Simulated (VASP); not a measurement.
Method: r2SCAN meta-GGA, VASP's PBE PAW potentials (set 64) (plane waves; VASP).

VASP input:

**KPOINTS_OPT**
```
k-points along high-symmetry lines
6
Line-mode
Reciprocal
  0.000000   0.000000   0.000000 ! GAMMA
  0.500000   0.000000   0.000000 ! M

  0.500000   0.000000   0.000000 ! M
  0.333333   0.333333   0.000000 ! K

  0.333333   0.333333   0.000000 ! K
  0.000000   0.000000   0.000000 ! GAMMA

  0.000000   0.000000   0.000000 ! GAMMA
  0.000000   0.000000   0.500000 ! A

  0.000000   0.000000   0.500000 ! A
  0.500000   0.000000   0.500000 ! L

  0.500000   0.000000   0.500000 ! L
  0.333333   0.333333   0.500000 ! H

  0.333333   0.333333   0.500000 ! H
  0.000000   0.000000   0.500000 ! A

  0.500000   0.000000   0.500000 ! L
  0.500000   0.000000   0.000000 ! M

  0.333333   0.333333   0.500000 ! H
  0.333333   0.333333   0.000000 ! K
```

INCAR:
```
# general
SYSTEM   =  Pd
PREC     =  Accurate
ENCUT    =  400
LREAL    =  .False.
LASPH    =  .True.   # aspherical one-centre terms

# electronic loop
EDIFF    =  1E-7
NELM     =  100   # most electronic steps
ALGO     =  Normal
LMAXMIX  =  4   # l cut-off of mixed one-centre charges
LMIXTAU  =  .True.

# smearing
ISMEAR   =  -5   # tetrahedra, Bloechl

# functional
METAGGA  =  R2SCAN

# ions
ISIF     =  2   # forces and stress, cell fixed

# output
LWAVE    =  .False.
LCHARG   =  .False.
LORBIT   =  11   # lm-projected
NEDOS    =  601

# other
LEFG     =  .True.
```

KPOINTS:
```
Automatic mesh
0
Gamma
9 9 13
0 0 0
```

### POSCAR
```
Pd
1.0
  4.4762304327   0.0000000000   0.0000000000
 -2.2381152164   3.8765294550   0.0000000000
  0.0000000000   0.0000000000   2.6395797301
Pd
3
Cart
  0.0000000000   0.0000000000   0.0000000000
 -0.0000022381   2.5843542622   1.3197898650
  2.2381174544   1.2921751928   1.3197898650
```

POTCAR, in this order: Pd (PBE.64 set). Program: vasp_std.

What VASP printed:

**OSZICAR**
```
       N       E                     dE             d eps       ncg     rms          rms(c)
DAV:   1     0.102000951467E+03    0.10200E+03   -0.13405E+04  3192   0.127E+03
DAV:   2    -0.736718816152E+02   -0.17567E+03   -0.16778E+03  3540   0.302E+02
DAV:   3    -0.777798032561E+02   -0.41079E+01   -0.40174E+01  3465   0.500E+01
DAV:   4    -0.778258443419E+02   -0.46041E-01   -0.46061E-01  3459   0.510E+00
DAV:   5    -0.778269176235E+02   -0.10733E-02   -0.10741E-02  3507   0.853E-01    0.142E+01
DAV:   6    -0.682536996431E+02    0.95732E+01   -0.10958E+01  3273   0.321E+01    0.751E+00
DAV:   7    -0.685218035656E+02   -0.26810E+00   -0.10192E+00  3303   0.100E+01    0.423E+00
DAV:   8    -0.685718196718E+02   -0.50016E-01   -0.85425E-01  3330   0.109E+01    0.359E+00
DAV:   9    -0.683310307274E+02    0.24079E+00   -0.55843E-01  3270   0.733E+00    0.187E+00
DAV:  10    -0.685072077907E+02   -0.17618E+00   -0.23476E-01  3240   0.404E+00    0.327E-01
DAV:  11    -0.685120943113E+02   -0.48865E-02   -0.27871E-03  3399   0.468E-01    0.291E-01
DAV:  12    -0.685116855845E+02    0.40873E-03   -0.96605E-03  3390   0.912E-01    0.137E-01
DAV:  13    -0.685116371120E+02    0.48472E-04   -0.24062E-03  3348   0.391E-01    0.480E-02
DAV:  14    -0.685120565408E+02   -0.41943E-03   -0.23859E-04  3303   0.151E-01    0.192E-02
DAV:  15    -0.685121632492E+02   -0.10671E-03   -0.18118E-04  3330   0.125E-01    0.563E-03
DAV:  16    -0.685121796580E+02   -0.16409E-04   -0.10692E-05  3339   0.345E-02    0.354E-03
DAV:  17    -0.685121781273E+02    0.15307E-05   -0.30510E-07  3042   0.572E-03    0.218E-03
DAV:  18    -0.685121798808E+02   -0.17535E-05   -0.55945E-07  3087   0.598E-03    0.530E-04
DAV:  19    -0.685121792100E+02    0.67081E-06   -0.62090E-08  1797   0.268E-03    0.130E-04
DAV:  20    -0.685121792904E+02   -0.80386E-07   -0.74646E-09  1761   0.974E-04
   1 F= -.68512179E+02 E0= -.68512179E+02  d E =0.000000E+00
       N       E                     dE             ncg
```

File OUTCAR:
```
------------------------ aborting loop because EDIFF is reached ----------------------------------------
  FORCE on cell =-STRESS in cart. coord.  units (eV):
  Direction    XX          YY          ZZ          XY          YZ          ZX
  --------------------------------------------------------------------------------------
  Total       -0.0482210     -0.0482210      0.2006184      0.0000000      0.0000000      0.0000000
  in kB       -1.6867712     -1.6867714      7.0176409      0.0000000      0.0000000      0.0000000
  external PRESSURE =       1.2146994 kB  Pullay stress =       0.0000000 kB
  volume of cell :       45.80
      direct lattice vectors                 reciprocal lattice vectors
     4.476230433  0.000000000  0.000000000     0.223402261  0.128981349  0.000000000
    -2.238115216  3.876529455  0.000000000     0.000000000  0.257962699  0.000000000
     0.000000000  0.000000000  2.639579730     0.000000000  0.000000000  0.378848189
 POSITION                                       TOTAL-FORCE (eV/Angst)
 -----------------------------------------------------------------------------------
      0.00000      0.00000      0.00000        -0.000000      0.000000      0.000000
     -0.00000      2.58435      1.31979        -0.000000      0.000000      0.000000
      2.23812      1.29218      1.31979         0.000000     -0.000000      0.000000
 -----------------------------------------------------------------------------------
    total drift:                               -0.000000      0.000000      0.000000
  FREE ENERGIE OF THE ION-ELECTRON SYSTEM (eV)
  ---------------------------------------------------
  free  energy   TOTEN  =       -68.5121792904 eV

  energy  without entropy=      -68.5121792904  energy(sigma->0) =      -68.51217929

 total charge

# of ion       s       p       d       tot
------------------------------------------
    1        0.474   0.397   8.519   9.391
    2        0.515   0.440   8.517   9.472
    3        0.515   0.440   8.517   9.472
--------------------------------------------------
tot          1.503   1.277  25.554  28.334

 Electric field gradients after diagonalization (V/A^2)
 (convention: |V_zz| > |V_xx| > |V_yy|)
----------------------------------------------------------------------
 ion       V_xx      V_yy      V_zz     asymmetry (V_yy - V_xx)/ V_zz
----------------------------------------------------------------------
   1       1.728     1.727    -3.455       0.000
   2     -19.173   -19.172    38.344       0.000
   3     -19.173   -19.172    38.344       0.000
```
(Selected blocks of OUTCAR.)

File OUTCAR:
```
 val. band max:        9.1063098931   @ k =   0.3333   0.3333   0.3846

 cond. band min:       8.8446148418   @ k =   0.3333   0.3333   0.0000


 Fermi energy:         9.0414724518

 k-point     1 :       0.0000    0.0000    0.0000
  band No.  band energies     occupation
      1       2.1553      2.00000
      2       3.9307      2.00000
      3       5.3945      2.00000
      4       5.8043      2.00000
      5       5.8879      2.00000
      6       5.8879      2.00000
      7       5.9600      2.00000
      8       5.9601      2.00000
      9       6.7505      2.00000
     10       6.7505      2.00000
     11       7.4827      2.00000
     12       7.4828      2.00000
     13       7.6535      2.00000
     14       7.6536      2.00000
     15       9.1711     -0.52321
     16       9.1711      0.00000
     17      16.8277      0.00000
     18      16.8280      0.00000
     19      16.8574      0.00000

 k-point     2 :       0.1111    0.0000    0.0000
  band No.  band energies     occupation
      1       2.3105      2.00000
      2       3.9784      2.00000
      3       5.2470      2.00000
      4       5.4048      2.00000
      5       5.5400      2.00000
      6       5.7933      2.00000
      7       6.3552      2.00000
      8       6.4695      2.00000
      9       6.7006      2.00000
     10       6.8566      2.00000
     11       7.3047      2.00000
     12       7.3431      2.00000
     13       7.8569      2.00000
     14       7.8846      2.00000
     15       9.0573      1.36444
     16       9.1512     -0.02501
     17      14.7017      0.00000
     18      15.1550      0.00000
     19      17.0149      0.00000

 k-point     3 :       0.2222    0.0000    0.0000
  band No.  band energies     occupation
      1       2.7528      2.00000
      2       4.0966      2.00000
      3       4.7313      2.00000
      4       5.1944      2.00000
      5       5.3252      2.00000
      6       5.6956      2.00000
      7       6.4917      2.00000
...
```

For a metal the tetrahedron method with Blöchl corrections gives inexact stress and forces.

The structure was generated: Pd was put into the omega type (P6/mmm), which need not be its known phase. It was relaxed first.
